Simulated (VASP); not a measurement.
Crystal: TaAlO3.

```
Ta Al O
1.0
     4.23809    0.00000    0.00000
     0.00000    4.23809    0.00000
     0.00000    0.00000    7.52513
Ta Al O
2 2 6
Direct
  0.00000 0.00000 0.50000
  0.50000 0.50000 0.50000
  0.00000 0.00000 0.00000
  0.50000 0.50000 0.00000
  0.00000 0.00000 0.21327
  0.50000 0.50000 0.21327
  0.50000 0.50000 0.78673
  0.00000 0.00000 0.78673
  0.50000 0.00000 0.32746
  0.00000 0.50000 0.67254
```

The cell was built by a generator and needn't be a form met in nature.

| Quantity | Value |
| --- | --- |
| Program | VASP 6.6.1 |
| Task | relaxation of cell and atoms |
| Functional | PBE |
| Potentials or basis | VASP PAW PBE potentials, release 64 (Ta_pv, Al, O) |
| Cutoff | 520 eV |
| k mesh | 3 × 3 × 2 |
| Occupations | gaussian, width 0.15 eV |
| Spin | no spin polarisation |

At the start: pressure -3.1 GPa; volume 13.52 Å³/atom.

Problem. How do energy, volume and symmetry change on relaxing?

Solution. Over 21 steps the energy falls by 1176.7 meV/atom and the volume is 13.59 Å³/atom (+0.5 %); space group P4/mmm (No. 123, to 0.05 Å).

Step by step:
```tsv
step	energy change (eV)	largest force (eV/Å)	pressure (GPa)	volume (Å³)
1	0.0000	7.2889	-3.15	135.16
2	-6.0966	6.2460	15.24	129.66
3	-6.1008	6.1159	17.13	129.40
4	-9.0773	4.0788	4.96	136.17
5	-10.5646	3.0837	-6.02	145.64
6	-10.5820	3.0355	-6.93	146.63
7	-11.3944	0.9468	-7.31	141.55
8	-11.5416	0.9244	-5.37	137.15
9	-11.5544	0.6305	-5.54	138.00
10	-11.5770	0.5454	7.23	131.08
11	-11.6884	0.5737	0.60	134.29
12	-11.6886	0.5760	0.92	134.22
13	-11.7181	0.4428	0.78	134.74
14	-11.7217	0.4349	0.84	134.97
15	-11.7339	0.3762	-0.58	135.84
16	-11.7352	0.3411	-1.24	136.27
17	-11.7436	0.3002	-1.17	136.30
18	-11.7601	0.1640	-1.02	136.41
19	-11.7505	0.1841	-0.59	136.63
20	-11.7637	0.0536	-0.85	136.49
21	-11.7674	0.0064	-0.36	135.88
```

Final structure:
```yaml
crystal:
  lattice:
    - [4.31766, 0.00000, 0.00000]
    - [0.00000, 4.31766, 0.00000]
    - [0.00000, 0.00000, 7.28878]
  atoms:
    - { symbol: Ta, position: [0.00000, 0.00000, 0.50000] }
    - { symbol: Ta, position: [0.50000, 0.50000, 0.50000] }
    - { symbol: Al, position: [0.00000, 0.00000, 0.00000] }
    - { symbol: Al, position: [0.50000, 0.50000, 0.00000] }
    - { symbol: O, position: [0.00000, 0.00000, 0.23912] }
    - { symbol: O, position: [0.50000, 0.50000, 0.23912] }
    - { symbol: O, position: [0.50000, 0.50000, 0.76088] }
    - { symbol: O, position: [0.00000, 0.00000, 0.76088] }
    - { symbol: O, position: [0.50000, 0.00000, 0.49967] }
    - { symbol: O, position: [0.00000, 0.50000, 0.50033] }
```

Caveat: the k mesh is coarse (spacing up to 0.49 Å⁻¹), so the values aren't converged.

Run time: the PBE cell relaxation behind this (10 atoms in its input) took 3.3 min of wall time on one MPI rank of Intel Xeon Platinum 8488C (Sapphire Rapids). Command: `mpirun -np 1 vasp_std > vasp.out`. The host was shared with other jobs.
